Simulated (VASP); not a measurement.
```
CELL_PARAMETERS angstrom
      0.00000     2.87615     2.87615
      2.87615     0.00000     2.87615
      2.87615     2.87615     0.00000
ATOMIC_POSITIONS crystal
  Eu 0.00000 0.00000 0.00000
  S  0.50000 0.50000 0.50000
```

All values below come from MS2 meta-GGA, VASP's PBE PAW potentials (set 64) (plane waves; VASP). Numerical set-up: 520 eV cut-off, 8×8×8 Γ-centred mesh, Gaussian smearing of 0.050 eV, potentials Eu_2 S.

The 4f electrons are frozen in the core of the lanthanide potential, so 4f levels, which can set the real gap, and their magnetism are missing.

Task: Give the stress tensor in GPa (positive for a compressed cell).

Result: 
```
2.10  0.00  0.00
0.00  2.10  0.00
0.00  0.00  2.10
```
The pressure is its mean diagonal, 2.10 GPa.

The compound is EuS in the rock salt structure. This cell is one point of a volume scan, at 0.97 of the reference volume.
